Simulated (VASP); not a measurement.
Output of a VASP run:

File OUTCAR:
```
 ion  position               nearest neighbor table
   1  0.000  0.000  0.000-   2 2.37   3 2.37   2 2.37   3 2.37   3 2.37   3 2.37   2 2.37   2 2.37
                             3 2.37   3 2.37   2 2.37   2 2.37
   2  0.333  0.667  0.500-   3 1.72   3 1.72   3 1.72   1 2.37   1 2.37   1 2.37   1 2.37   1 2.37
                             1 2.37
   3  0.667  0.333  0.500-   2 1.72   2 1.72   2 1.72   1 2.37   1 2.37   1 2.37   1 2.37   1 2.37
                             1 2.37
  LATTYP: Found a hexagonal cell.
 ALAT       =     2.9780324068
 C/A-ratio  =     1.0947894843
 Subroutine PRICEL returns:
 Original cell was already a primitive cell.
 Subroutine GETGRP returns: Found 24 space group operations
The static configuration has the point symmetry D_6h.
The dynamic configuration has the point symmetry D_6h.
 Subroutine INISYM returns: Found 24 space group operations
 Subroutine IBZKPT returns following result:
 Found     80 irreducible k-points:

 Following reciprocal coordinates:
            Coordinates               Weight
  0.000000  0.000000  0.000000      1.000000
  0.090909  0.000000  0.000000      6.000000
  0.181818  0.000000  0.000000      6.000000
  0.272727  0.000000  0.000000      6.000000
  0.363636  0.000000  0.000000      6.000000
  0.454545  0.000000  0.000000      6.000000
  0.090909  0.090909  0.000000      6.000000
  0.181818  0.090909  0.000000     12.000000
  0.272727  0.090909  0.000000     12.000000
  0.363636  0.090909  0.000000     12.000000
  0.454545  0.090909  0.000000      6.000000
  0.181818  0.181818  0.000000      6.000000
  0.272727  0.181818  0.000000     12.000000
  0.363636  0.181818  0.000000     12.000000
  0.272727  0.272727  0.000000      6.000000
  0.363636  0.272727  0.000000      6.000000
  0.000000  0.000000  0.111111      2.000000
  0.090909  0.000000  0.111111     12.000000
  0.181818  0.000000  0.111111     12.000000
  0.272727  0.000000  0.111111     12.000000
  0.363636  0.000000  0.111111     12.000000
  0.454545  0.000000  0.111111     12.000000
  0.090909  0.090909  0.111111     12.000000
  0.181818  0.090909  0.111111     24.000000
  0.272727  0.090909  0.111111     24.000000
  0.363636  0.090909  0.111111     24.000000
  0.454545  0.090909  0.111111     12.000000
  0.181818  0.181818  0.111111     12.000000
  0.272727  0.181818  0.111111     24.000000
  0.363636  0.181818  0.111111     24.000000
  0.272727  0.272727  0.111111     12.000000
  0.363636  0.272727  0.111111     12.000000
  0.000000  0.000000  0.222222      2.000000
  0.090909  0.000000  0.222222     12.000000
  0.181818  0.000000  0.222222     12.000000
  0.272727  0.000000  0.222222     12.000000
  0.363636  0.000000  0.222222     12.000000
  0.454545  0.000000  0.222222     12.000000
  0.090909  0.090909  0.222222     12.000000
  0.181818  0.090909  0.222222     24.000000
   k-points           NKPTS =     80   k-points in BZ     NKDIM =     80   number of bands    NBANDS=      8
   number of dos      NEDOS =    301   number of ions     NIONS =      3
   total plane-waves  NPLWV =  13824
   dimension x,y,z NGX =    24 NGY =   24 NGZ =   24
   dimension x,y,z NGXF=    48 NGYF=   48 NGZF=   48
   ions per type =               1   2
   PREC   = accura    normal or accurate (medium, high low for compatibility)
   ISTART =      0    job   : 0-new  1-cont  2-samecut
   ICHARG =      2    charge: 1-file 2-atom 10-const
   ISPIN  =      1    spin polarized calculation?
   LNONCOLLINEAR =      F non collinear calculations
   LSORBIT =      F    spin-orbit coupling
   INIWAV =      1    electr: 0-lowe 1-rand  2-diag
   ENCUT  =  520.0 eV  38.22 Ry    6.18 a.u.   5.54  5.54  6.06*2*pi/ulx,y,z
   NELM   =    100;   NELMIN=  2; NELMDL= -5     # of ELM steps
   EDIFF  = 0.1E-05   stopping-criterion for ELM
   LREAL  =      F    real-space projection
   NLSPLINE    = F    spline interpolate recip. space projectors
   LMAXMIX     =    2 max onsite mixed and CHGCAR
...
```

**OSZICAR**
```
       N       E                     dE             d eps       ncg     rms          rms(c)
DAV:   1     0.751921222936E+01    0.75192E+01   -0.38749E+03  1328   0.867E+02
DAV:   2    -0.186104231237E+02   -0.26130E+02   -0.25195E+02  1840   0.128E+02
DAV:   3    -0.188972346283E+02   -0.28681E+00   -0.28642E+00  1720   0.167E+01
DAV:   4    -0.188981003658E+02   -0.86574E-03   -0.83465E-03  1992   0.685E-01
DAV:   5    -0.188981007478E+02   -0.38204E-06   -0.38204E-06  1736   0.128E-02    0.566E+00
DAV:   6    -0.174770418753E+02    0.14211E+01   -0.30978E+00  1456   0.105E+01    0.265E+00
DAV:   7    -0.172722170229E+02    0.20482E+00   -0.10092E+00  1752   0.597E+00    0.917E-01
DAV:   8    -0.172696233143E+02    0.25937E-02   -0.14961E-02  1480   0.135E+00    0.194E-01
DAV:   9    -0.172694045863E+02    0.21873E-03   -0.14608E-03  1840   0.244E-01    0.687E-02
DAV:  10    -0.172694058699E+02   -0.12836E-05   -0.25704E-05  1736   0.498E-02    0.225E-02
DAV:  11    -0.172694063431E+02   -0.47319E-06   -0.30858E-06  1656   0.148E-02
   1 F= -.18282287E+02 E0= -.18282178E+02  d E =-.182823E+02
       N       E                     dE             d eps       ncg     rms          rms(c)
DAV:   1    -0.172683084294E+02    0.10974E-02   -0.54182E-02  1816   0.205E+00    0.152E-01
DAV:   2    -0.172673269429E+02    0.98149E-03   -0.23991E-03  1720   0.349E-01    0.787E-02
DAV:   3    -0.172671293311E+02    0.19761E-03   -0.96545E-04  1664   0.194E-01    0.213E-02
DAV:   4    -0.172671232432E+02    0.60880E-05   -0.28340E-05  1512   0.456E-02    0.762E-03
DAV:   5    -0.172671228369E+02    0.40630E-06   -0.17273E-06  1416   0.943E-03
   2 F= -.18283515E+02 E0= -.18283332E+02  d E =-.122826E-02
       N       E                     dE             d eps       ncg     rms          rms(c)
DAV:   1    -0.172682177801E+02   -0.10945E-02   -0.34352E-03  1816   0.515E-01    0.396E-02
DAV:   2    -0.172681570233E+02    0.60757E-04   -0.14781E-04  1696   0.870E-02    0.210E-02
DAV:   3    -0.172681448416E+02    0.12182E-04   -0.61116E-05  1696   0.489E-02    0.568E-03
DAV:   4    -0.172681446555E+02    0.18615E-06   -0.19176E-06  1232   0.117E-02
   3 F= -.18283644E+02 E0= -.18283463E+02  d E =-.135725E-02
       N       E                     dE             d eps       ncg     rms          rms(c)
DAV:   1    -0.172653130633E+02    0.28318E-02   -0.14599E-03  1376   0.478E-01    0.265E-02
DAV:   2    -0.172653051366E+02    0.79267E-05   -0.17214E-05  1736   0.322E-02    0.145E-02
DAV:   3    -0.172653035225E+02    0.16142E-05   -0.66676E-06  1584   0.178E-02    0.294E-03
DAV:   4    -0.172653036681E+02   -0.14569E-06   -0.49657E-07   744   0.489E-03
   4 F= -.18283690E+02 E0= -.18283507E+02  d E =-.457149E-04
```

**OUTCAR**
```
------------------------ aborting loop because EDIFF is reached ----------------------------------------
  Edisp (eV):   -1.01839
  FORCE on cell =-STRESS in cart. coord.  units (eV):
  Direction    XX          YY          ZZ          XY          YZ          ZX
  --------------------------------------------------------------------------------------
  Total       0.04156     0.04156     0.01837    -0.00000     0.00000    -0.00000
  in kB       2.67355     2.67355     1.18151    -0.00000     0.00000    -0.00000
  external pressure =        2.18 kB  Pullay stress =        0.00 kB
  volume of cell :       24.91
      direct lattice vectors                 reciprocal lattice vectors
     1.489791308 -2.580393786  0.000000000     0.335617477 -0.193768875 -0.000000000
     1.489791308  2.580393786 -0.000000000     0.335617477  0.193768875  0.000000000
     0.000000000 -0.000000000  3.239389022     0.000000000  0.000000000  0.308700188
 POSITION                                       TOTAL-FORCE (eV/Angst)
 -----------------------------------------------------------------------------------
      2.97958      0.00000     -0.00000         0.000000      0.000000      0.000000
      1.48979      0.86013      1.61969        -0.000000     -0.000000      0.000000
      1.48979     -0.86013      1.61969         0.000000      0.000000     -0.000000
 -----------------------------------------------------------------------------------
    total drift:                                0.000000      0.000000      0.000000
  FREE ENERGIE OF THE ION-ELECTRON SYSTEM (eV)
  ---------------------------------------------------
  free  energy   TOTEN  =       -18.2836895322 eV

  energy  without entropy=      -18.2831421691  energy(sigma->0) =      -18.28350708

 reached required accuracy - stopping structural energy minimisation
```
(Selected blocks of OUTCAR.)

File POSCAR:
```
AlB2
1
    1.4890163985    -2.5790516049     0.0000000000
    1.4890163985     2.5790516049    -0.0000000000
    0.0000000000     0.0000000000     3.2603185627
Al B
1 2
Direct
  0.0000000000   0.0000000000   0.0000000000
  0.3333330000   0.6666670000   0.5000000000
  0.6666670000   0.3333330000   0.5000000000
```

Problem. Reconstruct the remaining input files.

Solution. Several could match; the one computed here: the input of the run itself, PBE GGA with D4 dispersion, plane waves, VASP's PBE PAW potentials (set 64).

### KPOINTS
```
Automatic
0
Gamma
 11 11 9
0 0 0
```

**INCAR**
```
NELM = 100   ! most electronic steps
NSW = 60   ! most ionic steps
LASPH = .True.   ! aspherical one-centre terms
LCHARG = .False.
LWAVE = .False.
IVDW = 13   ! D4
EDIFFG = -0.02
ISMEAR = 1
IBRION = 2   ! conjugate gradients
EDIFF = 1E-6   ! SCF stop (eV)
ENCUT = 520
SIGMA = 0.1
LREAL = .False.   ! projection in real space or not
ISIF = 3
SYSTEM = AlB2
ALGO = Normal   ! blocked Davidson
PREC = Accurate
GGA = PE
```

POTCAR, in this order: Al B (PBE.64 set). Program: vasp_std.

The compound is AlB2 in the AlB2 type structure. This run relaxes it. Symmetry was kept, so distortions that lower it aren't found. The start is the result of an earlier pass. The electron count is odd and the run is not spin-polarised, which forces a metal.
